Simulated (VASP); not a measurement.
**1T-TiS2 monolayer and its bilayer**

Aim: relax 1T-TiS2 monolayer, place its levels against the vacuum, then find how two sheets stack and bind.

Program: VASP 6.6.1. Level of theory: PBE with D3(BJ), no spin polarisation; plane waves and PAW (Ti, S). Results are calculated unless marked as measured.

**1. The starting structure**

The cell holds 3 atoms: 1 Ti and 2 S. Its edges and angles: a = 3.410 Å, b = 3.410 Å, c = 22.000 Å, α = 90.0°, β = 90.0°, γ = 120.0°. Vacuum lies along c.

As a file:

```xyz
3
Lattice="3.4100 0.0000 0.0000 -1.7050 2.9531 0.0000 0.0000 0.0000 22.0000" Properties=species:S:1:pos:R:3
Ti    0.0000    0.0000   11.0000
S     0.0000    1.9688    9.5000
S     1.7050    0.9844   12.5000
```

**2. Relaxing the monolayer**

The sheet's cell relaxes in its plane with the atoms, while the vacuum is kept.

INCAR

```
SYSTEM = TiS2
PREC = Normal
ENCUT = 350
EDIFF = 1E-06
NELM = 120
ISMEAR = 0
SIGMA = 0.03
LREAL = .FALSE.
ALGO = Normal
GGA = PE
IVDW = 12
NBANDS = 14
LASPH = .TRUE.
LORBIT = 11
LWAVE = .FALSE.
LCHARG = .FALSE.
KPAR = 4
IBRION = 2
NSW = 50
ISIF = 3
EDIFFG = -0.015
POTIM = 0.4
IDIPOL = 3
LDIPOL = .TRUE.
DIPOL = 0.5 0.5 0.5
LATTICE_CONSTRAINTS = .TRUE. .TRUE. .FALSE.
```

POSCAR

```
TiS2
1.0
    3.4100000000      0.0000000000      0.0000000000
   -1.7050000000      2.9531466269      0.0000000000
    0.0000000000      0.0000000000     22.0000000000
Ti S
1 2
Direct
    0.0000000000      0.0000000000      0.5000000000
    0.3333333333      0.6666666667      0.4318181818
    0.6666666667      0.3333333333      0.5681818182
```

KPOINTS

```
Automatic mesh
0
Gamma
12 12 1
0 0 0
```

The projector-augmented-wave data sets are Ti and S (PBE family, release 64).

On the command line:

```bash
$ mpirun -np 4 vasp_std
```

Output:

```text
[banner, memory and clock lines left out]
running    4 mpi-ranks, on    1 nodes
 distrk:  each k-point on    1 cores,    4 groups
 distr:  one band on    1 cores,    1 groups

 POSCAR found type information on POSCAR TiS
 POSCAR found :  2 types and       3 ions
 LDA part: xc-table for (Slater+PW92), standard interpolation
 POSCAR, INCAR and KPOINTS ok, starting setup
 FFT: planning ... GRIDC
 FFT: planning ... GRID_SOFT
 FFT: planning ... GRID
 WAVECAR not read
 entering main loop
       N       E                     dE             d eps       ncg     rms          rms(c)
DAV:   1     0.108534407404E+03    0.10853E+03   -0.40693E+03   540   0.597E+02
DAV:   2    -0.698887229044E+01   -0.11552E+03   -0.10821E+03   848   0.152E+02
DAV:   3    -0.233295816528E+02   -0.16341E+02   -0.15800E+02   662   0.684E+01
DAV:   4    -0.238248511882E+02   -0.49527E+00   -0.49461E+00   708   0.139E+01
DAV:   5    -0.238375417472E+02   -0.12691E-01   -0.12689E-01   728   0.226E+00    0.164E+01
DAV:   6    -0.210521170800E+02    0.27854E+01   -0.85594E+00   668   0.346E+01    0.106E+01
DAV:   7    -0.207127712829E+02    0.33935E+00   -0.88365E+00   678   0.442E+01    0.826E+00
DAV:   8    -0.196995287967E+02    0.10132E+01   -0.10815E+00   650   0.146E+01    0.120E+00
DAV:   9    -0.197060943248E+02   -0.65655E-02   -0.90961E-02   792   0.243E+00    0.104E+00
DAV:  10    -0.196983097711E+02    0.77846E-02   -0.34984E-02   768   0.277E+00    0.492E-01
DAV:  11    -0.196927523479E+02    0.55574E-02   -0.59489E-03   726   0.135E+00    0.118E-01
DAV:  12    -0.196924182486E+02    0.33410E-03   -0.11424E-03   700   0.405E-01    0.897E-02
DAV:  13    -0.196925442160E+02   -0.12597E-03   -0.15366E-03   712   0.549E-01    0.163E-01
DAV:  14    -0.196923454285E+02    0.19879E-03   -0.31485E-04   562   0.321E-01    0.279E-02
DAV:  15    -0.196925179287E+02   -0.17250E-03   -0.59279E-05   646   0.447E-02    0.154E-02
DAV:  16    -0.196928670767E+02   -0.34915E-03   -0.34661E-05   598   0.805E-02    0.295E-02
DAV:  17    -0.196929183093E+02   -0.51233E-04   -0.10098E-05   688   0.409E-02    0.111E-02
DAV:  18    -0.196930122257E+02   -0.93916E-04   -0.13772E-05   684   0.416E-02    0.923E-03
DAV:  19    -0.196930209515E+02   -0.87259E-05   -0.16969E-06   558   0.196E-02    0.415E-03
DAV:  20    -0.196930445088E+02   -0.23557E-04   -0.17981E-06   508   0.745E-03    0.230E-03
DAV:  21    -0.196930485997E+02   -0.40908E-05   -0.15260E-07   512   0.274E-03    0.195E-03
DAV:  22    -0.196930493883E+02   -0.78865E-06   -0.40599E-08   482   0.134E-03
   1 F= -.20494059E+02 E0= -.20493836E+02  d E =-.204941E+02
 curvature:   0.00 expect dE= 0.000E+00 dE for cont linesearch  0.000E+00
 trial: gam= 0.00000 g(F)=  0.772E-01 g(S)=  0.130E+00 ort = 0.000E+00 (trialstep = 0.100E+01)
 search vector abs. value=  0.207E+00
 bond charge predicted
       N       E                     dE             d eps       ncg     rms          rms(c)
DAV:   1    -0.199519479905E+02   -0.25890E+00   -0.92964E+00   532   0.179E+01    0.400E+00
DAV:   2    -0.199827537942E+02   -0.30806E-01   -0.13467E+00   716   0.170E+01    0.454E+00
DAV:   3    -0.197494539784E+02    0.23330E+00   -0.23722E-01   710   0.726E+00    0.194E+00
DAV:   4    -0.197257817121E+02    0.23672E-01   -0.44916E-02   598   0.216E+00    0.433E-01
DAV:   5    -0.197254664419E+02    0.31527E-03   -0.55076E-03   762   0.938E-01    0.491E-01
DAV:   6    -0.197246272909E+02    0.83915E-03   -0.15811E-03   594   0.652E-01    0.146E-01
DAV:   7    -0.197245969408E+02    0.30350E-04   -0.13974E-04   694   0.129E-01    0.362E-02
DAV:   8    -0.197246020890E+02   -0.51482E-05   -0.17085E-05   680   0.253E-02    0.301E-02
DAV:   9    -0.197246269823E+02   -0.24893E-04   -0.99204E-06   688   0.470E-02    0.142E-02
DAV:  10    -0.197246468812E+02   -0.19899E-04   -0.37436E-06   610   0.126E-02    0.112E-02
DAV:  11    -0.197246645930E+02   -0.17712E-04   -0.20602E-06   576   0.120E-02    0.596E-03
DAV:  12    -0.197246850924E+02   -0.20499E-04   -0.10242E-06   482   0.439E-03    0.249E-03
DAV:  13    -0.197246970621E+02   -0.11970E-04   -0.41730E-07   496   0.282E-03    0.127E-03
DAV:  14    -0.197247038043E+02   -0.67422E-05   -0.25747E-07   508   0.379E-03    0.173E-03
DAV:  15    -0.197247064188E+02   -0.26146E-05   -0.67319E-08   506   0.268E-03    0.972E-04
DAV:  16    -0.197247069998E+02   -0.58099E-06   -0.34706E-08   482   0.820E-04
   2 F= -.20583106E+02 E0= -.20582909E+02  d E =-.890474E-01
[...]
3 F= -.20586027E+02 E0= -.20585827E+02  d E =-.919683E-01
[...]
4 F= -.20591155E+02 E0= -.20590950E+02  d E =-.512811E-02
[...]
5 F= -.20595456E+02 E0= -.20595241E+02  d E =-.942942E-02
[...]
6 F= -.20595467E+02 E0= -.20595251E+02  d E =-.943967E-02
[...]
7 F= -.20595459E+02 E0= -.20595243E+02  d E =-.943220E-02
[...]
8 F= -.20595435E+02 E0= -.20595218E+02  d E =0.241825E-04
 trial-energy change:    0.000024  1 .order    0.000006   -0.000119    0.000132
 step:   0.5248(harm=  0.6674)  dis= 0.00035  next Energy=   -20.595480 (dE=-0.214E-04)
 bond charge predicted
       N       E                     dE             d eps       ncg     rms          rms(c)
DAV:   1    -0.197573477893E+02    0.94830E-03   -0.28207E-03   562   0.317E-01    0.733E-02
DAV:   2    -0.197573493428E+02   -0.15535E-05   -0.39605E-04   718   0.284E-01    0.868E-02
DAV:   3    -0.197572758550E+02    0.73488E-04   -0.83950E-05   692   0.146E-01    0.357E-02
DAV:   4    -0.197572709662E+02    0.48888E-05   -0.14344E-05   622   0.270E-02    0.950E-03
DAV:   5    -0.197572717865E+02   -0.82032E-06   -0.68830E-07   476   0.639E-03
   9 F= -.20595477E+02 E0= -.20595261E+02  d E =-.179577E-04
 curvature:  -0.32 expect dE=-0.271E-05 dE for cont linesearch -0.150E-06
 trial: gam= 0.00868 g(F)=  0.767E-05 g(S)=  0.787E-06 ort = 0.631E-05 (trialstep = 0.123E+01)
 search vector abs. value=  0.857E-05
 reached required accuracy - stopping structural energy minimisation
```

It took 21 s on 4 MPI ranks of Intel Xeon 6975P-C (Granite Rapids), shared host; peak memory 0.82 GiB.

The logs omit lines about the potential files and the build; timing stands in the text.

OUTCAR, selected parts (step 2):

```text
ion  position               nearest neighbor table
   1  0.000  0.000  0.500-   2 2.48   3 2.48   2 2.48   3 2.48   3 2.48   2 2.48
   2  0.333  0.667  0.432-   1 2.48   1 2.48   1 2.48
   3  0.667  0.333  0.568-   1 2.48   1 2.48   1 2.48

  LATTYP: Found a hexagonal cell.
 ALAT       =     3.4100000000
 C/A-ratio  =     6.4516129032

 Subroutine GETGRP returns: Found 12 space group operations
 (whereof 12 operations were pure point group operations)

The static configuration has the point symmetry D_3d.

 Found     19 irreducible k-points:

   k-points           NKPTS =     19   k-points in BZ     NKDIM =     19   number of bands    NBANDS=     14

   dimension x,y,z NGX =    16 NGY =   16 NGZ =  108
   dimension x,y,z NGXF=    32 NGYF=   32 NGZF=  216

   ENCUT  =  350.0 eV  25.72 Ry    5.07 a.u.   5.20  5.20 33.56*2*pi/ulx,y,z

   NELECT =      16.0000    total number of electrons

 k-points in reciprocal lattice and weights: Automatic mesh
   0.00000000  0.00000000  0.00000000       0.007
   0.08333333 -0.00000000  0.00000000       0.042
   0.16666667  0.00000000  0.00000000       0.042
   0.25000000  0.00000000  0.00000000       0.042
   0.33333333 -0.00000000  0.00000000       0.042
   0.41666667  0.00000000  0.00000000       0.042
   0.50000000  0.00000000  0.00000000       0.021
   0.08333333  0.08333333  0.00000000       0.042
   0.16666667  0.08333333  0.00000000       0.083
[...]
0.33333333  0.25000000  0.00000000       0.083
   0.33333333  0.33333333  0.00000000       0.014

 Edisp (eV)   -0.83714

 dipolmoment           0.000000      0.000000      0.000000 electrons x Angstroem

 average (electrostatic) potential at core
       1 -33.7182       2 -94.3616       3 -94.3616

 E-fermi :  -3.1939

 k-point     1 :       0.0000    0.0000    0.0000
  band No.  band energies     occupation
    ...
      2     -15.6524      2.00000
      3      -7.8845      2.00000
      4      -5.8603      2.00000
      5      -5.8603      2.00000
      6      -4.6860      2.00000
      7      -3.0176      0.00000
      8      -3.0176      0.00000
      9      -2.7218      0.00000
     10      -2.7218      0.00000
     11      -2.1788      0.00000
    ...

 k-point     2 :       0.0833   -0.0000    0.0000
  band No.  band energies     occupation
    ...
      4      -6.1479      2.00000
      5      -5.8317      2.00000
      6      -4.4604      2.00000
      7      -3.7781      2.00000
      8      -3.4695      2.00000
      9      -2.5477      0.00000
     10      -2.2908      0.00000
     11      -1.9793      0.00000
     12       0.1644      0.00000
     13       0.3967      0.00000
    ...

 k-point     3 :       0.1667    0.0000    0.0000
  band No.  band energies     occupation
    ...
      4      -6.6454      2.00000
      5      -5.7681      2.00000
      6      -4.9442      2.00000
      7      -4.2072      2.00000
      8      -3.9656      2.00000
      9      -2.6394      0.00000
     10      -1.8707      0.00000
     11      -1.6738      0.00000
     12      -0.2584      0.00000
     13       0.2801      0.00000
    ...

 Edisp (eV)   -0.83821

  Total      -0.00553    -0.00553     0.00859    -0.00000     0.00000     0.00000
  in kB      -0.04124    -0.04124     0.06405    -0.00000     0.00000     0.00000
  external pressure =       -0.01 kB  Pullay stress =        0.00 kB

  energy-cutoff  :      350.00
  volume of cell :      214.86
      direct lattice vectors                 reciprocal lattice vectors
     3.358173635 -0.000000000  0.000000000     0.297780910  0.171923888  0.000000000
    -1.679086817  2.908263678  0.000000000     0.000000000  0.343847777  0.000000000
     0.000000000  0.000000000 22.000000000     0.000000000  0.000000000  0.045454545

 POSITION                                       TOTAL-FORCE (eV/Angst)
 -----------------------------------------------------------------------------------
      0.00000     -0.00000     11.00000         0.000000      0.000000      0.000000
     -0.00000      1.93884      9.56371         0.000000      0.000000     -0.009968
      1.67909      0.96942     12.43629        -0.000000      0.000000      0.009968
 -----------------------------------------------------------------------------------
    total drift:                               -0.000000      0.000000      0.000000

  FREE ENERGIE OF THE ION-ELECTRON SYSTEM (eV)
  ---------------------------------------------------
  free  energy   TOTEN  =       -20.5954770457 eV

  energy  without entropy=      -20.5950444757  energy(sigma->0) =      -20.59526076

 reached required accuracy - stopping structural energy minimisation

 vacuum level on the upper side and lower side of the slab         2.465         2.465

 total charge
# of ion       s       p       d       tot
------------------------------------------
    1        0.460   0.810   2.458   3.729
    2        1.359   2.368   0.000   3.727
    3        1.359   2.368   0.000   3.727
--------------------------------------------------
tot          3.178   5.547   2.458  11.184

[... 3 further parts left out ...]
```

This run has no spin polarisation, although Ti can carry a moment. The data set Ti keeps the semicore shell frozen, which is cheaper and a little less accurate. The run keeps the 12 symmetry operations of its start, so it cannot find a distortion of lower symmetry.

Relaxation path:

```csv
step,energy less that of the first step (eV),largest force (eV/Å),pressure (GPa),volume (Å³)
1,0.0000,0.9999,-1.81,221.55
2,-0.0890,0.0747,0.34,208.94
3,-0.0920,0.2253,-0.02,210.73
4,-0.0971,0.1482,0.00,211.97
5,-0.1014,0.0062,0.02,214.49
6,-0.1014,0.0113,0.03,214.60
7,-0.1014,0.0188,0.04,214.72
8,-0.1014,0.0093,-0.04,215.10
9,-0.1014,0.0100,0.00,214.86
```

```
cell as run  before  after  change
      a (Å)   3.410  3.358  -1.5 %
      b (Å)   3.410  3.358  -1.5 %
```

The atoms that moved most (Å, along periodic axes as changes of fractional coordinates times the final cell, across vacuum about the mean position):

```
atom     dx     dy      dz  length
  S2  0.000  0.000   0.064   0.064
  S3  0.000  0.000  -0.064   0.064
```

Final coordinates:

```xyz
3
Lattice="3.3582 0.0000 0.0000 -1.6791 2.9083 0.0000 0.0000 0.0000 22.0000" Properties=species:S:1:pos:R:3
Ti    0.0000    0.0000   11.0000
S     0.0000    1.9388    9.5637
S     1.6791    0.9694   12.4363
```

This step gave:

```yaml
electronic_cycles: 83
electrons: 16
free_energy_toten: -20.60 eV
energy_at_zero_smearing: -20.60 eV
fermi_energy: -3.194 eV
metallic: yes
dipole_moment: 0, 0, 0 e·Å
```

The run ended after 9 ionic steps, 0.101 eV below its first step, once forces and stress met EDIFFG = -0.015.

**3. A second relaxation**

The plane waves were chosen for the start cell, so the relaxation is repeated from its end.

INCAR: that of step 2 with these lines changed.

```diff
@@ -18,3 +18,3 @@
 IBRION = 2
-NSW = 50
+NSW = 30
 ISIF = 3
```

POSCAR

```
TiS2
1.0
    3.3581736348      0.0000000000      0.0000000000
   -1.6790868174      2.9082636780      0.0000000000
    0.0000000000      0.0000000000     22.0000000000
Ti S
1 2
Direct
    0.0000000000      0.0000000000      0.5000000000
    0.3333333333      0.6666666667      0.4347139655
    0.6666666667      0.3333333333      0.5652860345
```

KPOINTS is that of step 2.

On the command line:

```bash
$ mpirun -np 4 vasp_std
```

Output:

```text
[... set-up lines as in an earlier step ...]
 entering main loop
       N       E                     dE             d eps       ncg     rms          rms(c)
DAV:   1     0.112270279954E+03    0.11227E+03   -0.40904E+03   532   0.598E+02
DAV:   2    -0.655564189988E+01   -0.11883E+03   -0.10970E+03   828   0.156E+02
DAV:   3    -0.230342791622E+02   -0.16479E+02   -0.15976E+02   688   0.694E+01
DAV:   4    -0.235222104126E+02   -0.48793E+00   -0.48674E+00   718   0.140E+01
DAV:   5    -0.235350364129E+02   -0.12826E-01   -0.12824E-01   760   0.232E+00    0.183E+01
DAV:   6    -0.207217380691E+02    0.28133E+01   -0.80131E+00   666   0.340E+01    0.909E+00
DAV:   7    -0.205443551387E+02    0.17738E+00   -0.53553E+00   690   0.379E+01    0.819E+00
DAV:   8    -0.197628657861E+02    0.78149E+00   -0.86579E-01   642   0.147E+01    0.103E+00
DAV:   9    -0.197641119872E+02   -0.12462E-02   -0.79190E-02   706   0.179E+00    0.713E-01
DAV:  10    -0.197573826072E+02    0.67294E-02   -0.69162E-03   714   0.720E-01    0.325E-01
DAV:  11    -0.197569828575E+02    0.39975E-03   -0.10057E-03   808   0.352E-01    0.127E-01
DAV:  12    -0.197561542705E+02    0.82859E-03   -0.14761E-03   706   0.512E-01    0.112E-01
DAV:  13    -0.197559930280E+02    0.16124E-03   -0.45567E-04   694   0.140E-01    0.665E-02
DAV:  14    -0.197562108481E+02   -0.21782E-03   -0.23450E-04   690   0.110E-01    0.629E-02
DAV:  15    -0.197566918994E+02   -0.48105E-03   -0.32431E-04   698   0.273E-01    0.779E-02
DAV:  16    -0.197567648851E+02   -0.72986E-04   -0.64544E-05   640   0.107E-01    0.381E-02
DAV:  17    -0.197568202428E+02   -0.55358E-04   -0.34753E-05   696   0.471E-02    0.136E-02
DAV:  18    -0.197569435383E+02   -0.12330E-03   -0.75427E-06   604   0.188E-02    0.614E-03
DAV:  19    -0.197569769477E+02   -0.33409E-04   -0.15806E-06   570   0.164E-02    0.340E-03
DAV:  20    -0.197570018642E+02   -0.24916E-04   -0.11978E-06   504   0.791E-03    0.379E-03
DAV:  21    -0.197570041376E+02   -0.22734E-05   -0.33984E-07   512   0.928E-03    0.821E-04
DAV:  22    -0.197570057472E+02   -0.16097E-05   -0.15733E-07   434   0.196E-03    0.498E-04
DAV:  23    -0.197570070905E+02   -0.13433E-05   -0.53968E-08   422   0.116E-03    0.615E-04
DAV:  24    -0.197570072307E+02   -0.14022E-06   -0.13798E-08   524   0.491E-04
   1 F= -.20595212E+02 E0= -.20594996E+02  d E =-.205952E+02
 curvature:   0.00 expect dE= 0.000E+00 dE for cont linesearch  0.000E+00
 trial: gam= 0.00000 g(F)=  0.699E-05 g(S)=  0.121E-05 ort = 0.000E+00 (trialstep = 0.100E+01)
 search vector abs. value=  0.820E-05
 reached required accuracy - stopping structural energy minimisation
```

It took 6 s on 4 MPI ranks; peak memory 0.75 GiB; 21 s of CPU time.

From OUTCAR (step 3):

```text
  LATTYP: Found a hexagonal cell.
 ALAT       =     3.3581736348
 C/A-ratio  =     6.5511800140

The static configuration has the point symmetry D_3d.

 Found     19 irreducible k-points:

   ENCUT  =  350.0 eV  25.72 Ry    5.07 a.u.   5.12  5.12 33.56*2*pi/ulx,y,z

   NELECT =      16.0000    total number of electrons

 E-fermi :  -3.1946

 k-point     1 :       0.0000    0.0000    0.0000
  band No.  band energies     occupation
    ...
      2     -15.6528      2.00000
      3      -7.8849      2.00000
      4      -5.8609      2.00000
      5      -5.8609      2.00000
      6      -4.6864      2.00000
      7      -3.0180      0.00000
      8      -3.0179      0.00000
      9      -2.7228      0.00000
     10      -2.7228      0.00000
     11      -2.1796      0.00000
    ...

 k-point     2 :       0.0833   -0.0000    0.0000
  band No.  band energies     occupation
    ...
      4      -6.1486      2.00000
      5      -5.8324      2.00000
      6      -4.4608      2.00000
      7      -3.7786      2.00000
      8      -3.4700      2.00000
      9      -2.5485      0.00000
     10      -2.2915      0.00000
     11      -1.9801      0.00000
     12       0.1637      0.00000
     13       0.3960      0.00000
    ...

 Edisp (eV)   -0.83821

  Total      -0.00687    -0.00687     0.01208     0.00000    -0.00000     0.00000
  in kB      -0.05123    -0.05123     0.09010     0.00000    -0.00000     0.00000
  external pressure =       -0.00 kB  Pullay stress =        0.00 kB

  energy-cutoff  :      350.00
  volume of cell :      214.86
      direct lattice vectors                 reciprocal lattice vectors
     3.358173635  0.000000000  0.000000000     0.297780910  0.171923888  0.000000000
    -1.679086817  2.908263678  0.000000000     0.000000000  0.343847777  0.000000000
     0.000000000  0.000000000 22.000000000     0.000000000  0.000000000  0.045454545

 POSITION                                       TOTAL-FORCE (eV/Angst)
 -----------------------------------------------------------------------------------
      0.00000      0.00000     11.00000         0.000000      0.000000      0.000000
     -0.00000      1.93884      9.56371        -0.000000      0.000000     -0.009514
      1.67909      0.96942     12.43629         0.000000      0.000000      0.009514
 -----------------------------------------------------------------------------------
    total drift:                                0.000000     -0.000000      0.000000

  FREE ENERGIE OF THE ION-ELECTRON SYSTEM (eV)
  ---------------------------------------------------
  free  energy   TOTEN  =       -20.5952124899 eV

  energy  without entropy=      -20.5947797078  energy(sigma->0) =      -20.59499610

 vacuum level on the upper side and lower side of the slab         2.478         2.478

 total charge
# of ion       s       p       d       tot
------------------------------------------
    1        0.460   0.810   2.459   3.729
    2        1.359   2.368   0.000   3.727
    3        1.359   2.368   0.000   3.727
--------------------------------------------------
tot          3.178   5.547   2.459  11.184

[... 5 parts as in an earlier step ...]

[... 7 further parts left out ...]
```

CONTCAR:

```
TiS2
   1.00000000000000
     3.3581736348000000    0.0000000000000000    0.0000000000000000
    -1.6790868174000000    2.9082636780000000    0.0000000000000000
     0.0000000000000000    0.0000000000000000   22.0000000000000000
  Ti              S
     1     2
Direct
     0.0000000000000000    0.0000000000000000    0.5000000000000000
     0.3333333332999970    0.6666666667000030    0.4347139655000021
     0.6666666667000030    0.3333333332999970    0.5652860344999979
```

Little changed from the start: no atom moved by 0.005 Å and no cell edge by 0.1 %.

This step gave:

```
electronic cycles       : 24
energy at zero smearing : -20.59 eV
Fermi energy            : -3.195 eV
```

The start already met the threshold, so nothing moved.

(Part 1 of 5 ends here.)

[Lines on the potential files, build, host, timing and source positions are cut from VASP's logs without a mark.]

[Logs are printed without paths, hosts, clocks, repeated set-up lines and the standing remarks that a program may print on its own settings, such as how far it seeks lower states.]

[Hosts, paths, dates, database ids (printed as entryN), source tags and the programs' standing remarks are cut or masked in the printed files.]

[Runs that stopped without an error message from VASP are left out.]

[In band tables of VASP the shares of atoms and orbitals are scaled to a sum of 1 inside the atoms' spheres.]
